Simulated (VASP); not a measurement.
VASP input:

**INCAR**
```
SYSTEM = Te
PREC = Accurate
ENCUT = 400
EDIFF = 1E-6
NELM = 100
ALGO = Normal
LREAL = .FALSE.
LASPH = .TRUE.
ISMEAR = 0
SIGMA = 0.05
GGA = PE
LMAXMIX = 4
LWAVE = .FALSE.
LCHARG = .FALSE.
ISIF = 2
```

**KPOINTS**
```
Automatic mesh
0
Gamma
7 7 4
0 0 0
```

### POSCAR
```
Te
1
    3.4271736285     0.0000000000     0.0000000000
   -1.7135534295     2.9679795415     0.0000000000
    0.0000000000     0.0000000000     5.5643436110
Te
2
Direct
  0.3333330000   0.6666670000   0.2500000000
  0.6666670000   0.3333330000   0.7500000000
```

POTCAR, in this order: Te (PBE.64 set). Program: vasp_std.

**Question.** One choice in this input is risky. Which, and does it do harm here?

**Answer.** The risk: the lattice vectors carry noise near SYMPREC. Here it hardly touches the results but costs symmetry: the run (PBE GGA, plane waves, VASP's PBE PAW potentials (set 64)) converges to nearly the same energy and pressure as with clean hexagonal vectors, yet VASP finds only 8 symmetry operations instead of 24, and so has to treat 48 irreducible k-points instead of 24.
OSZICAR:
```
       N       E                     dE             d eps       ncg     rms          rms(c)
DAV:   1     0.404910771444E+02    0.40491E+02   -0.40867E+03   960   0.789E+02
DAV:   2    -0.353699450731E+01   -0.44028E+02   -0.42623E+02  1478   0.123E+02
DAV:   3    -0.544805575669E+01   -0.19111E+01   -0.18731E+01  1148   0.294E+01
DAV:   4    -0.547008177035E+01   -0.22026E-01   -0.21993E-01  1088   0.384E+00
DAV:   5    -0.547041579548E+01   -0.33403E-03   -0.33401E-03  1062   0.504E-01    0.896E+00
DAV:   6    -0.546550423387E+01    0.49116E-02   -0.66842E-03  1070   0.528E-01    0.555E+00
DAV:   7    -0.546448842685E+01    0.10158E-02   -0.14251E-02  1004   0.775E-01    0.283E-01
DAV:   8    -0.546440240773E+01    0.86019E-04   -0.49887E-04  1042   0.162E-01    0.539E-02
DAV:   9    -0.546440081402E+01    0.15937E-05   -0.10141E-05  1084   0.279E-02    0.218E-02
DAV:  10    -0.546439838878E+01    0.24252E-05   -0.19375E-06   676   0.882E-03    0.219E-02
DAV:  11    -0.546439760866E+01    0.78013E-06   -0.22844E-07   534   0.451E-03
   1 F= -.54643976E+01 E0= -.54629149E+01  d E =-.296547E-02
```

The structure was generated: Te was put into the hcp type (P6_3/mmc), which need not be its known phase. The cell was not relaxed at this level.
